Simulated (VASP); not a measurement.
# ZnPd3 (Pm-3n) in VASP: relaxation of cell and atoms with r2SCAN

Aim: the relaxation of cell and atoms of ZnPd3 with r2SCAN.

Everything below comes from runs of VASP 6.6.1. Logs are shortened: lines on timing, memory, paths and dates and some standing lists are left out, and cuts for length are marked.

## (1) The cell of the first run

It takes space group Pm-3n (No. 223, cubic). The conventional cell has a = 4.785 Å, b = 4.785 Å, c = 4.785 Å, α = 90.00°, β = 90.00°, γ = 90.00°. Within 3.2 Å of Pd (site symmetry -4m2) lie 10 Pd at 2.39 to 2.93 Å and 4 Zn at 2.68 Å. Zn (site symmetry m-3) has 12 Pd at 2.68 Å within 3.5 Å.

## (2) Relaxation of cell and atoms, r2SCAN

POSCAR

```
ZnPd3
1.0
    4.7854928600      0.0000000000      0.0000000000
    0.0000000000      4.7854928600      0.0000000000
    0.0000000000      0.0000000000      4.7854928600
Pd Zn
6 2
Direct
    0.2500000000      0.0000000000      0.5000000000
    0.5000000000      0.7500000000      0.0000000000
    0.7500000000      0.0000000000      0.5000000000
    0.5000000000      0.2500000000      0.0000000000
    0.0000000000      0.5000000000      0.7500000000
    0.0000000000      0.5000000000      0.2500000000
    0.0000000000      0.0000000000      0.0000000000
    0.5000000000      0.5000000000      0.5000000000
```

INCAR.step1

```
PREC = Accurate ; ENCUT = 600
ISMEAR = -1 ; SIGMA = 0.0581
LREAL = False ; LASPH = True
NELM = 100 ; GGA = PE
ALGO = Normal ; EDIFF = 1E-4
LWAVE = True ; LCHARG = False
```

INCAR.step2

```
PREC = Accurate ; ENCUT = 600
EDIFF = 1E-6 ; ISMEAR = -1
SIGMA = 0.0581 ; LREAL = False
LASPH = True ; NELM = 100
ALGO = Normal ; ISIF = 3
LWAVE = False ; LCHARG = False
METAGGA = R2SCAN ; LMIXTAU = True
IBRION = 2 ; NSW = 60
EDIFFG = -0.03 ; ISTART = 1
```

KPOINTS

```
Automatic mesh
0
Gamma
  7 7 7
```

Potentials or basis: VASP PAW PBE potentials, release 64 (Pd, Zn).

Run with:

```
> cat potpaw_PBE.64/Pd/POTCAR potpaw_PBE.64/Zn/POTCAR > POTCAR
> cp INCAR.step1 INCAR
> mpirun -np 1 vasp_std > vasp.out
> cp INCAR.step2 INCAR
> mpirun -np 1 vasp_std > vasp.out
```

OUTCAR:

```text
PREC = Accurate
   ENCUT = 600
   EDIFF = 1E-6
   ISMEAR = -1
   LREAL = False
   LASPH = True
   NELM = 100
   ISIF = 3
   METAGGA = R2SCAN
   IBRION = 2
   NSW = 60
   EDIFFG = -0.03
   ISTART = 1

 ion  position               nearest neighbor table
   1  0.250  0.000  0.500-   3 2.39   3 2.39   8 2.68   7 2.68   8 2.68   7 2.68   4 2.93   2 2.93
                             4 2.93   2 2.93   5 2.93   6 2.93   6 2.93   5 2.93
   2  0.500  0.750  0.000-   4 2.39   4 2.39   8 2.68   8 2.68   7 2.68   7 2.68   3 2.93   3 2.93
                             1 2.93   1 2.93   6 2.93   5 2.93   6 2.93   5 2.93
   3  0.750  0.000  0.500-   1 2.39   1 2.39   8 2.68   7 2.68   8 2.68   7 2.68   4 2.93   2 2.93
                             4 2.93   2 2.93   5 2.93   6 2.93   6 2.93   5 2.93
   4  0.500  0.250  0.000-   2 2.39   2 2.39   8 2.68   8 2.68   7 2.68   7 2.68   3 2.93   1 2.93
                             3 2.93   1 2.93   6 2.93   5 2.93   6 2.93   5 2.93
   5  0.000  0.500  0.750-   6 2.39   6 2.39   8 2.68   7 2.68   7 2.68   8 2.68   3 2.93   4 2.93
                             1 2.93   3 2.93   1 2.93   2 2.93   4 2.93   2 2.93
   6  0.000  0.500  0.250-   5 2.39   5 2.39   8 2.68   7 2.68   7 2.68   8 2.68   3 2.93   4 2.93
                             1 2.93   3 2.93   1 2.93   2 2.93   4 2.93   2 2.93
   7  0.000  0.000  0.000-   1 2.68   2 2.68   3 2.68   4 2.68   5 2.68   6 2.68   1 2.68   3 2.68
                             5 2.68   6 2.68   2 2.68   4 2.68
   8  0.500  0.500  0.500-   1 2.68   2 2.68   3 2.68   4 2.68   5 2.68   6 2.68   2 2.68   4 2.68
                             1 2.68   3 2.68   5 2.68   6 2.68

  LATTYP: Found a simple cubic cell.
 ALAT       =     4.7854928600

  Lattice vectors:

 A1 = (   4.7854928600,   0.0000000000,   0.0000000000)
 A2 = (   0.0000000000,   4.7854928600,   0.0000000000)
 A3 = (   0.0000000000,   0.0000000000,   4.7854928600)

Analysis of symmetry for initial positions (statically):
=====================================================================
 Subroutine PRICEL returns:
 Original cell was already a primitive cell.

 Routine SETGRP: Setting up the symmetry group for a
 simple cubic supercell.

 Subroutine GETGRP returns: Found 48 space group operations
 (whereof 24 operations were pure point group operations)
 out of a pool of 48 trial point group operations.

The static configuration has the point symmetry T_h .
 The point group associated with its full space group is O_h .

Analysis of symmetry for dynamics (positions and initial velocities):
=====================================================================
 Subroutine PRICEL returns:
 Original cell was already a primitive cell.

 Routine SETGRP: Setting up the symmetry group for a
 simple cubic supercell.

 Subroutine GETGRP returns: Found 48 space group operations
 (whereof 24 operations were pure point group operations)
 out of a pool of 48 trial point group operations.

The dynamic configuration has the point symmetry T_h .
 The point group associated with its full space group is O_h .

 Subroutine INISYM returns: Found 48 space group operations
 (whereof 24 operations are pure point group operations),
 and found     1 'primitive' translations

----------------------------------------------------------------------------------------

                                     Primitive cell

  volume of cell :     109.5923

  direct lattice vectors                    reciprocal lattice vectors
     4.785492860  0.000000000  0.000000000     0.208964892  0.000000000  0.000000000
     0.000000000  4.785492860  0.000000000     0.000000000  0.208964892  0.000000000
     0.000000000  0.000000000  4.785492860     0.000000000  0.000000000  0.208964892

  length of vectors
     4.785492860  4.785492860  4.785492860     0.208964892  0.208964892  0.208964892

  position of ions in fractional coordinates (direct lattice)
     0.250000000  0.000000000  0.500000000
     0.500000000  0.750000000  0.000000000
     0.750000000  0.000000000  0.500000000
     0.500000000  0.250000000  0.000000000
     0.000000000  0.500000000  0.750000000
     0.000000000  0.500000000  0.250000000
     0.000000000  0.000000000  0.000000000
     0.500000000  0.500000000  0.500000000

  ion indices of the primitive-cell ions
   primitive index   ion index
                 1           1
                 2           2
                 3           3
                 4           4
                 5           5
                 6           6
                 7           7
                 8           8

----------------------------------------------------------------------------------------

 KPOINTS: Automatic mesh

Automatic generation of k-mesh.
 Grid dimensions read from file:
 generate k-points for:    7    7    7

 Generating k-lattice:

  Cartesian coordinates                     Fractional coordinates (reciprocal lattice)
     0.029852127  0.000000000  0.000000000     0.142857143  0.000000000  0.000000000
     0.000000000  0.029852127  0.000000000     0.000000000  0.142857143  0.000000000
     0.000000000  0.000000000  0.029852127     0.000000000  0.000000000  0.142857143

  Length of vectors
     0.029852127  0.029852127  0.029852127

  Shift w.r.t. Gamma in fractional coordinates (k-lattice)
     0.000000000  0.000000000  0.000000000

 Subroutine IBZKPT returns following result:
 ===========================================

 Found     20 irreducible k-points:

 Following reciprocal coordinates:
            Coordinates               Weight
  0.000000  0.000000  0.000000      1.000000
  0.142857  0.000000  0.000000      6.000000
  0.285714  0.000000  0.000000      6.000000
  0.428571  0.000000  0.000000      6.000000
  0.142857  0.142857  0.000000     12.000000
  0.285714  0.142857  0.000000     24.000000
[... 12 lines left out ...]
  0.428571  0.428571  0.285714     24.000000
  0.428571  0.428571  0.428571      8.000000
   k-points           NKPTS =     20   k-points in BZ     NKDIM =     20   number of bands    NBANDS=     50
   number of dos      NEDOS =    301   number of ions     NIONS =      8
   total plane-waves  NPLWV =  64000
   dimension x,y,z NGX =    40 NGY =   40 NGZ =   40
   dimension x,y,z NGXF=    80 NGYF=   80 NGZF=   80
   ions per type =               6   2
   NGX,Y,Z   is equivalent  to a cutoff of  13.90, 13.90, 13.90 a.u.
   NGXF,Y,Z  is equivalent  to a cutoff of  27.79, 27.79, 27.79 a.u.
 SYSTEM =  unknown system
   PREC   = accura    normal or accurate (medium, high low for compatibility)
   ISTART =      1    job   : 0-new  1-cont  2-samecut
   ICHARG =      0    charge: 1-file 2-atom 10-const
   ISPIN  =      1    spin polarized calculation?
   LNONCOLLINEAR =      F non collinear calculations
   LSORBIT =      F    spin-orbit coupling
   LASPH  =      T    aspherical Exc in radial PAW
   ENCUT  =  600.0 eV  44.10 Ry    6.64 a.u.   9.56  9.56  9.56*2*pi/ulx,y,z
   NELM   =    100;   NELMIN=  2; NELMDL=  0     # of ELM steps
   EDIFF  = 0.1E-05   stopping-criterion for ELM
   LREAL  =      F    real-space projection
   EDIFFG = -.3E-01   stopping-criterion for IOM
   NSW    =     60    number of steps for IOM
   IBRION =      2    ionic relax: 0-MD 1-quasi-New 2-CG
   NFREE  =      1    steps in history (QN), initial steepest desc. (CG)
   ISIF   =      3    stress and relaxation
   ISYM   =      2    0-nonsym 1-usesym 2-fastsym
   POTIM  = 0.5000    time-step for ionic-motion
   TEBEG  =    0.0;   TEEND  =   0.0 temperature during run
   PSTRESS=    0.0 pullay stress
   NELECT =      84.0000    total number of electrons
   NUPDOWN=      -1.0000    fix difference up-down
   EMIN   =  10.00;   EMAX   =-10.00  energy-range for DOS
   EFERMI =   0.00;   METHOD = LEGACY
   ISMEAR =    -1;   SIGMA  =   0.06  broadening in eV -4-tet -1-fermi 0-gaus
   EFERMI_NEDOS =   21; number of points for ismear=-14 and -15
   IALGO  =     38    algorithm
   IMIX   =      4    mixing-type and parameters
     AMIX     =   0.40;   BMIX     =  1.00
     AMIX_MAG =   1.60;   BMIX_MAG =  1.00
  volume/ion in A,a.u.               =      13.70        92.45
  Fermi-wavevector in a.u.,A,eV,Ry     =   1.498217  2.831219 30.540355  2.244653
  Thomas-Fermi vector in A             =   2.610004
   LORBIT       =      0    0 simple, 1 ext, 2 COOP (PROOUT), +10 PAW based schemes
   METAGGA = R2SCAN    functional components
   LHFCALC =     F    Hartree Fock is set to
   AEXX    =    0.0000 exact exchange contribution
   IVDW    =     0    specifies the selected vdW correction
   LEPSILON=     F    determine dielectric tensor
   LRPA    =     F    only Hartree local field effects (RPA)
 conjugate gradient relaxation of ions
 non-spin polarized calculation
  energy-cutoff  :      600.00
  volume of cell :      109.59
 maximum number of plane-waves:      3743
 NGX is ok and might be reduce to    40
   NGX = 19   NGY = 19   NGZ = 19

--------------------------------------- Ionic step        1  -------------------------------------------

 number of electron      83.9999955 magnetization

 Free energy of the ion-electron system (eV)
  ---------------------------------------------------
  ext. energy  EPLUGINS =         0.00000000
  ---------------------------------------------------
  free energy    TOTEN  =      -156.29844341 eV

  energy without entropy =     -156.23029719  energy(sigma->0) =     -156.26437030

------------------------ aborting loop because EDIFF is reached ----------------------------------------

  FORCE on cell =-STRESS in cart. coord.  units (eV):
  Direction    XX          YY          ZZ          XY          YZ          ZX
  --------------------------------------------------------------------------------------
  -------------------------------------------------------------------------------------
  Total       12.9205014     12.9205014     12.9205014      0.0000000      0.0000000      0.0000000
  in kB      188.8904201    188.8904201    188.8904201      0.0000000      0.0000000      0.0000000
  external PRESSURE =     188.8904201 kB  Pullay stress =       0.0000000 kB

 VOLUME and BASIS-vectors are now :
 -----------------------------------------------------------------------------
  energy-cutoff  :      600.00
  volume of cell :      109.59
      direct lattice vectors                 reciprocal lattice vectors
     4.785492860  0.000000000  0.000000000     0.208964892  0.000000000  0.000000000
     0.000000000  4.785492860  0.000000000     0.000000000  0.208964892  0.000000000
     0.000000000  0.000000000  4.785492860     0.000000000  0.000000000  0.208964892
[... 85 lines left out ...]
 POSITION                                       TOTAL-FORCE (eV/Angst)
 -----------------------------------------------------------------------------------
      1.23508     -0.00000      2.47015         0.000000      0.000000      0.000000
      2.47015      3.70523      0.00000         0.000000      0.000000      0.000000
      3.70523     -0.00000      2.47015        -0.000000      0.000000     -0.000000
      2.47015      1.23508      0.00000        -0.000000     -0.000000     -0.000000
      0.00000      2.47015      3.70523         0.000000      0.000000     -0.000000
      0.00000      2.47015      1.23508        -0.000000     -0.000000      0.000000
      0.00000     -0.00000      0.00000        -0.000000     -0.000000      0.000000
      2.47015      2.47015      2.47015        -0.000000     -0.000000      0.000000
 -----------------------------------------------------------------------------------
    total drift:                               -0.000000     -0.000000     -0.000000

  FREE ENERGIE OF THE ION-ELECTRON SYSTEM (eV)
  ---------------------------------------------------
  free  energy   TOTEN  =      -156.8642585860 eV

  energy  without entropy=     -156.7918487136  energy(sigma->0) =     -156.82805365

--------------------------------------- Ionic step        4  -------------------------------------------

 number of electron      84.0000016 magnetization

 Free energy of the ion-electron system (eV)
  ---------------------------------------------------
  ext. energy  EPLUGINS =         0.00000000
  ---------------------------------------------------
  free energy    TOTEN  =      -156.86465797 eV

  energy without entropy =     -156.79235083  energy(sigma->0) =     -156.82850440

 E-fermi :   7.6245     XC(G=0): -13.6195

 val. band max:        7.6191001904   @ k =   0.4286   0.4286   0.1429
 cond. band min:       7.6267632133   @ k =   0.2857   0.2857   0.2857
 fundamental gap:      0.0076630229
 Fermi energy:         7.6244919068

 k-point     1 :       0.0000    0.0000    0.0000
  band No.  band energies     occupation
      1      -0.4210      2.00000
      2       0.4823      2.00000
      3       0.4823      2.00000
      4       0.6125      2.00000
      5       0.6125      2.00000
      6       0.6125      2.00000
[... 1071 lines left out ...]
 POSITION                                       TOTAL-FORCE (eV/Angst)
 -----------------------------------------------------------------------------------
      1.23424     -0.00000      2.46847         0.000000     -0.000000     -0.000000
      2.46847      3.70271      0.00000        -0.000000      0.000000      0.000000
      3.70271     -0.00000      2.46847        -0.000000      0.000000     -0.000000
      2.46847      1.23424      0.00000         0.000000      0.000000      0.000000
      0.00000      2.46847      3.70271         0.000000      0.000000     -0.000000
      0.00000      2.46847      1.23424        -0.000000     -0.000000     -0.000000
      0.00000      0.00000      0.00000         0.000000      0.000000     -0.000000
      2.46847      2.46847      2.46847         0.000000      0.000000     -0.000000
 -----------------------------------------------------------------------------------
    total drift:                               -0.000000     -0.000000     -0.000000

  FREE ENERGIE OF THE ION-ELECTRON SYSTEM (eV)
  ---------------------------------------------------
  free  energy   TOTEN  =      -156.8646579690 eV

  energy  without entropy=     -156.7923508302  energy(sigma->0) =     -156.82850440

 reached required accuracy - stopping structural energy minimisation
```

Run time: 12 min. Hardware: 1 thread of Intel Xeon 6975P-C (Granite Rapids), shared host; peak memory 0.34 GiB.

Results:

```
Free energy                           : -156.8647 eV
Relaxed volume                        : 15.04 Å³/atom
Relaxed cell                          : a = 4.937 Å, b = 4.937 Å, c = 4.937 Å, α = 90.00°, β = 90.00°, γ = 90.00°
Space group after relaxing (to 0.1 Å) : Pm-3n (No. 223)
Energy gained by relaxing             : 70.8 meV/atom
Ionic steps                           : 4
Pressure after relaxing               : 0.0 GPa
Band gap on the k mesh                : zero (bands 42 and 43 overlap by 2.41 eV)
```

The path:
| step | energy change (eV) | largest force (eV/Å) | pressure (GPa) | volume (Å³) |
| --- | --- | --- | --- | --- |
| 1 | 0.0000 | 0.0000 | 18.89 | 109.59 |
| 2 | 0.3310 | 0.0000 | -14.61 | 137.26 |
| 3 | -0.5658 | 0.0000 | -0.38 | 120.58 |
| 4 | -0.5662 | 0.0000 | -0.04 | 120.33 |

Final structure:
```
Pd Zn
1.0
     4.93694    0.00000    0.00000
     0.00000    4.93694    0.00000
     0.00000    0.00000    4.93694
Pd Zn
6 2
Cartesian
  1.2342 0.0000 2.4685
  2.4685 3.7027 0.0000
  3.7027 0.0000 2.4685
  2.4685 1.2342 0.0000
  0.0000 2.4685 3.7027
  0.0000 2.4685 1.2342
  0.0000 0.0000 0.0000
  2.4685 2.4685 2.4685
```

Caveat: the PAW data sets were made with another functional, which shifts forces and pressure a little.
